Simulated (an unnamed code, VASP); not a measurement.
## Be3SnAu in VASP and in the unnamed code

```xyz
5
Lattice="3.8565 0.0000 0.0000 0.0000 3.8565 0.0000 0.0000 0.0000 3.8565" Properties=species:S:1:pos:R:3 pbc="T T T"
Be    1.9283    0.0000    0.0000
Be    0.0000    1.9283    0.0000
Be    0.0000    0.0000    1.9283
Sn    0.0000    0.0000    0.0000
Au    1.9283    1.9283    1.9283
```

Change from the starting cell: species swapped into the BaTiO3 type (Pm-3m, No. 221).

Alike in both runs: task relaxation of cell and atoms; functional PBE; k mesh 4 × 4 × 4; occupations gaussian, width 0.1 eV; no spin polarisation.

|  | VASP | unnamed code |
| --- | --- | --- |
| version | VASP 6.6.1 | unnamed code |
| potentials or method | VASP PAW PBE potentials, release 64 (Be, Sn_d, Au) | scalar-relativistic, plane waves, PAW |
| plane-wave cutoff (eV) | 600 | 420 |
| valence electrons in the cell | 31 | 39 |

VASP gave:

- gap on the k mesh at the Fermi level, each at its own relaxed structure (eV): none
- relaxed volume (Å³/atom): 18.99
- relaxed cell length with the largest relative difference (Å): 4.562
- energy change over the relaxation (meV/atom): -1156

Question: What did the unnamed code give for the same quantities?

Answer: gap on the k mesh at the Fermi level, each at its own relaxed structure (eV): none; relaxed volume (Å³/atom): 18.99; relaxed cell length with the largest relative difference (Å): 4.562; energy change over the relaxation (meV/atom): -1160.

A gap of «none» marks a metal or a gap that the smearing closes. The two sets of potentials don't hold the same shells in valence.

Caveats: the k mesh is coarse (spacing up to 0.41 Å⁻¹), so the values aren't converged; the volume moved by over 15 % (VASP). Spin-orbit coupling is left out, which matters for the levels of Au.

Run times:

- unnamed code: 17 s of wall time on 1 thread of an Arm Neoverse V1, started by `dft run input.yaml --threads 1 --pin off --max-ram 2048MiB --backend cpu --events-out ev --progress --plain --runs-dir out`.

Each time is that of a single run on a host shared with other jobs, which can slow it. The unnamed code's time covers its whole relaxation, of 10 steps. The unnamed code was a development build. These times show the scale of the cost.
